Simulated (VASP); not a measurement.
# CaMg3 (Fm-3m) in VASP: a series of runs

Runs on CaMg3. Level: PBEsol. Tasks: relaxation of cell and atoms.

Program: VASP 6.6.1. These are calculated values, not measurements. Logs are shortened: lines on timing, memory, paths and dates and some standing lists are left out, and cuts for length are marked.

## Step 1: The cell of the first run

The structure is cubic, space group Fm-3m (No. 225). The conventional cell has a = 7.550 Å, b = 7.550 Å, c = 7.550 Å, α = 90.00°, β = 90.00°, γ = 90.00°. Within 4.3 Å of Ca (site symmetry m-3m) lie 14 Mg at 3.27 to 3.77 Å. Within 4.3 Å of Mg (site symmetry m-3m) lie 8 Mg at 3.27 Å and 6 Ca at 3.77 Å. Mg (site symmetry -43m) has 4 Ca at 3.27 Å and 10 Mg at 3.27 to 3.78 Å within 4.3 Å.

## Step 2: Relaxation of cell and atoms, PBEsol

INCAR reads:

```
  PREC = Accurate
  ENCUT = 600
  EDIFF = 1E-7
  ISMEAR = 0
  SIGMA = 0.05
  LREAL = False
  LASPH = True
  NELM = 120
  ALGO = Normal
  ISIF = 3
  LWAVE = False
  LCHARG = False
  GGA = PS
  IBRION = 2
  NSW = 80
  EDIFFG = -0.03
  GGA_COMPAT = False
  NELMIN = 4
```

KPOINTS reads:

```
regular mesh
0
Gamma
  5 5 5
```

POSCAR reads:

```
CaMg3
1.0
    0.0000000000      3.7750000000      3.7750000000
    3.7750000000      0.0000000000      3.7750000000
    3.7750000000      3.7750000000      0.0000000000
Ca Mg
1 3
Direct
    0.0000000000      0.0000000000      0.0000000000
    0.5000000000      0.5000000000      0.5000000000
    0.2500000000      0.2500000000      0.2500000000
    0.7500000000      0.7500000000      0.7500000000
```

Potentials or basis: VASP PAW PBE potentials, release 64 (Ca_sv, Mg).

Run with:

```
cat potpaw_PBE.64/Ca_sv/POTCAR potpaw_PBE.64/Mg/POTCAR > POTCAR
mpirun -np 1 vasp_std > vasp.out
```

OUTCAR:

```text
PREC = Accurate
   ENCUT = 600
   EDIFF = 1E-7
   ISMEAR = 0
   LREAL = False
   LASPH = True
   NELM = 120
   ISIF = 3
   GGA = PS
   IBRION = 2
   NSW = 80
   EDIFFG = -0.03
   NELMIN = 4

 ion  position               nearest neighbor table
   1  0.000  0.000  0.000-   4 3.27   4 3.27   4 3.27   3 3.27   3 3.27   3 3.27   4 3.27   3 3.27

   2  0.500  0.500  0.500-   3 3.27   3 3.27   3 3.27   4 3.27   4 3.27   4 3.27   4 3.27   3 3.27

   3  0.250  0.250  0.250-   1 3.27   1 3.27   1 3.27   2 3.27   2 3.27   2 3.27   2 3.27   1 3.27

   4  0.750  0.750  0.750-   2 3.27   2 3.27   2 3.27   1 3.27   1 3.27   1 3.27   2 3.27   1 3.27

  LATTYP: Found a face centered cubic cell.
 ALAT       =     7.5500000000

  Lattice vectors:

 A1 = (   0.0000000000,   3.7750000000,   3.7750000000)
 A2 = (   3.7750000000,   0.0000000000,   3.7750000000)
 A3 = (   3.7750000000,   3.7750000000,   0.0000000000)

Analysis of symmetry for initial positions (statically):
=====================================================================
 Subroutine PRICEL returns:
 Original cell was already a primitive cell.

 Routine SETGRP: Setting up the symmetry group for a
 face centered cubic supercell.

 Subroutine GETGRP returns: Found 48 space group operations
 (whereof 48 operations were pure point group operations)
 out of a pool of 48 trial point group operations.

The static configuration has the point symmetry O_h .

Analysis of symmetry for dynamics (positions and initial velocities):
=====================================================================
 Subroutine PRICEL returns:
 Original cell was already a primitive cell.

 Routine SETGRP: Setting up the symmetry group for a
 face centered cubic supercell.

 Subroutine GETGRP returns: Found 48 space group operations
 (whereof 48 operations were pure point group operations)
 out of a pool of 48 trial point group operations.

The dynamic configuration has the point symmetry O_h .

 Subroutine INISYM returns: Found 48 space group operations
 (whereof 48 operations are pure point group operations),
 and found     1 'primitive' translations

----------------------------------------------------------------------------------------

                                     Primitive cell

  volume of cell :     107.5922

  direct lattice vectors                    reciprocal lattice vectors
     0.000000000  3.775000000  3.775000000    -0.132450331  0.132450331  0.132450331
     3.775000000  0.000000000  3.775000000     0.132450331 -0.132450331  0.132450331
     3.775000000  3.775000000  0.000000000     0.132450331  0.132450331 -0.132450331

  length of vectors
     5.338656198  5.338656198  5.338656198     0.229410703  0.229410703  0.229410703

  position of ions in fractional coordinates (direct lattice)
     0.000000000  0.000000000  0.000000000
     0.500000000  0.500000000  0.500000000
     0.250000000  0.250000000  0.250000000
     0.750000000  0.750000000  0.750000000

  ion indices of the primitive-cell ions
   primitive index   ion index
                 1           1
                 2           2
                 3           3
                 4           4

----------------------------------------------------------------------------------------

 KPOINTS: regular mesh

Automatic generation of k-mesh.
 Grid dimensions read from file:
 generate k-points for:    5    5    5

 Generating k-lattice:

  Cartesian coordinates                     Fractional coordinates (reciprocal lattice)
    -0.026490066  0.026490066  0.026490066     0.200000000  0.000000000  0.000000000
     0.026490066 -0.026490066  0.026490066     0.000000000  0.200000000  0.000000000
     0.026490066  0.026490066 -0.026490066     0.000000000  0.000000000  0.200000000

  Length of vectors
     0.045882141  0.045882141  0.045882141

  Shift w.r.t. Gamma in fractional coordinates (k-lattice)
     0.000000000  0.000000000  0.000000000

 Subroutine IBZKPT returns following result:
 ===========================================

 Found     10 irreducible k-points:

 Following reciprocal coordinates:
            Coordinates               Weight
  0.000000  0.000000  0.000000      1.000000
  0.200000  0.000000  0.000000      8.000000
  0.400000  0.000000  0.000000      8.000000
  0.200000  0.200000  0.000000      6.000000
  0.400000  0.200000  0.000000     24.000000
 -0.400000  0.200000  0.000000     24.000000
 -0.200000  0.200000  0.000000     12.000000
  0.400000  0.400000  0.000000      6.000000
 -0.400000  0.400000  0.000000     12.000000
 -0.400000  0.400000  0.200000     24.000000
   k-points           NKPTS =     10   k-points in BZ     NKDIM =     10   number of bands    NBANDS=     12
   number of dos      NEDOS =    301   number of ions     NIONS =      4
   total plane-waves  NPLWV = 110592
   dimension x,y,z NGX =    48 NGY =   48 NGZ =   48
   dimension x,y,z NGXF=    96 NGYF=   96 NGZF=   96
   ions per type =               1   3
   NGX,Y,Z   is equivalent  to a cutoff of  14.95, 14.95, 14.95 a.u.
   NGXF,Y,Z  is equivalent  to a cutoff of  29.89, 29.89, 29.89 a.u.
 SYSTEM =  unknown system
   PREC   = accura    normal or accurate (medium, high low for compatibility)
   ISTART =      0    job   : 0-new  1-cont  2-samecut
   ICHARG =      2    charge: 1-file 2-atom 10-const
   ISPIN  =      1    spin polarized calculation?
   LNONCOLLINEAR =      F non collinear calculations
   LSORBIT =      F    spin-orbit coupling
   LASPH  =      T    aspherical Exc in radial PAW
   ENCUT  =  600.0 eV  44.10 Ry    6.64 a.u.  10.66 10.66 10.66*2*pi/ulx,y,z
   NELM   =    120;   NELMIN=  4; NELMDL= -5     # of ELM steps
   EDIFF  = 0.1E-06   stopping-criterion for ELM
   LREAL  =      F    real-space projection
   EDIFFG = -.3E-01   stopping-criterion for IOM
   NSW    =     80    number of steps for IOM
   IBRION =      2    ionic relax: 0-MD 1-quasi-New 2-CG
   NFREE  =      1    steps in history (QN), initial steepest desc. (CG)
   ISIF   =      3    stress and relaxation
   ISYM   =      2    0-nonsym 1-usesym 2-fastsym
   POTIM  = 0.5000    time-step for ionic-motion
   TEBEG  =    0.0;   TEEND  =   0.0 temperature during run
   PSTRESS=    0.0 pullay stress
   NELECT =      16.0000    total number of electrons
   NUPDOWN=      -1.0000    fix difference up-down
   EMIN   =  10.00;   EMAX   =-10.00  energy-range for DOS
   EFERMI =   0.00;   METHOD = LEGACY
   ISMEAR =     0;   SIGMA  =   0.05  broadening in eV -4-tet -1-fermi 0-gaus
   EFERMI_NEDOS =   21; number of points for ismear=-14 and -15
   IALGO  =     38    algorithm
   IMIX   =      4    mixing-type and parameters
     AMIX     =   0.40;   BMIX     =  1.00
     AMIX_MAG =   1.60;   BMIX_MAG =  1.00
  volume/ion in A,a.u.               =      26.90       181.52
  Fermi-wavevector in a.u.,A,eV,Ry     =   0.867337  1.639029 10.235302  0.752273
  Thomas-Fermi vector in A             =   1.985856
   LORBIT       =      0    0 simple, 1 ext, 2 COOP (PROOUT), +10 PAW based schemes
   GGA     = PS    functional components
   LHFCALC =     F    Hartree Fock is set to
   AEXX    =    0.0000 exact exchange contribution
   IVDW    =     0    specifies the selected vdW correction
   LEPSILON=     F    determine dielectric tensor
   LRPA    =     F    only Hartree local field effects (RPA)
 conjugate gradient relaxation of ions
 non-spin polarized calculation
 Gauss-broadening in eV      SIGMA  =   0.05
  energy-cutoff  :      600.00
  volume of cell :      107.59
 maximum number of plane-waves:      3647
 NGX is ok and might be reduce to    48
   NGX = 21   NGY = 21   NGZ = 21

--------------------------------------- Ionic step        1  -------------------------------------------

 number of electron      16.0000000 magnetization

 Free energy of the ion-electron system (eV)
  ---------------------------------------------------
  ext. energy  EPLUGINS =         0.00000000
  ---------------------------------------------------
  free energy    TOTEN  =        -7.46520810 eV

  energy without entropy =       -7.45988011  energy(sigma->0) =       -7.46254410

------------------------ aborting loop because EDIFF is reached ----------------------------------------

  FORCE on cell =-STRESS in cart. coord.  units (eV):
  Direction    XX          YY          ZZ          XY          YZ          ZX
  --------------------------------------------------------------------------------------
  -------------------------------------------------------------------------------------
  Total       -1.1329556     -1.1329556     -1.1329556     -0.0000000     -0.0000000     -0.0000000
  in kB      -16.8710693    -16.8710693    -16.8710693     -0.0000000     -0.0000000     -0.0000000
  external PRESSURE =     -16.8710693 kB  Pullay stress =       0.0000000 kB
[... 61 lines left out ...]
  energy  without entropy=       -7.4910807326  energy(sigma->0) =       -7.49348143

--------------------------------------- Ionic step        3  -------------------------------------------

 number of electron      16.0000000 magnetization

 Free energy of the ion-electron system (eV)
  ---------------------------------------------------
  ext. energy  EPLUGINS =         0.00000000
  ---------------------------------------------------
  free energy    TOTEN  =        -7.49874711 eV

  energy without entropy =       -7.49381598  energy(sigma->0) =       -7.49628155

 E-fermi :   2.5488     XC(G=0):  -8.5763

 val. band max:        2.4200588683   @ k =   0.4000   0.0000   0.0000
 cond. band min:       2.5692444594   @ k =   0.4000   0.2000   0.0000
 fundamental gap:      0.1491855911
 Fermi energy:         2.5488258010

 k-point     1 :       0.0000    0.0000    0.0000
  band No.  band energies     occupation
      1     -38.5001      2.00000
      2     -19.6298      2.00000
      3     -19.6298      2.00000
      4     -19.6298      2.00000
      5      -3.5267      2.00000
      6       2.6795      0.00022
      7       2.6795      0.00022
      8       2.6795      0.00022
      9       4.3966      0.00000
     10       4.3966      0.00000
     11       4.4780      0.00000
     12       4.4780      0.00000
[... 164 lines left out ...]
  FREE ENERGIE OF THE ION-ELECTRON SYSTEM (eV)
  ---------------------------------------------------
  free  energy   TOTEN  =        -7.4987471074 eV

  energy  without entropy=       -7.4938159849  energy(sigma->0) =       -7.49628155

 reached required accuracy - stopping structural energy minimisation
```

Run time: 68 s. Hardware: 1 thread of Intel Xeon Platinum 8375C at 2.90GHz (Ice Lake), shared host; peak memory 0.32 GiB.

What came out:

- Free energy: -7.4987 eV
- Relaxed volume: 25.40 Å³/atom
- Relaxed cell: a = 5.238 Å, b = 5.238 Å, c = 5.238 Å, α = 60.00°, β = 60.00°, γ = 60.00°
- Space group after relaxing (to 0.1 Å): Fm-3m (No. 225)
- Energy gained by relaxing: 8.4 meV/atom
- Ionic steps: 3
- Pressure after relaxing: 0.0 GPa
- Band gap on the k mesh: zero (bands 8 and 9 overlap by 0.94 eV)

Step by step:
```
step  energy change (eV)  largest force (eV/Å)  pressure (GPa)  volume (Å³)
   1              0.0000                0.0000           -1.69       107.59
   2             -0.0307                0.0000           -0.53       103.24
   3             -0.0335                0.0000           -0.02       101.60
```

Final structure:
```
Ca Mg
1.0
     0.00000    3.70361    3.70361
     3.70361    0.00000    3.70361
     3.70361    3.70361    0.00000
Ca Mg
1 3
Direct
  0.00000 0.00000 0.00000
  0.50000 0.50000 0.50000
  0.25000 0.25000 0.25000
  0.75000 0.75000 0.75000
```

Caveat: the PAW data sets were made with another functional, which shifts forces and pressure a little.

[end of part 1 of 3]

The gap in the log of VASP goes by the Fermi energy; the results here count the filled bands.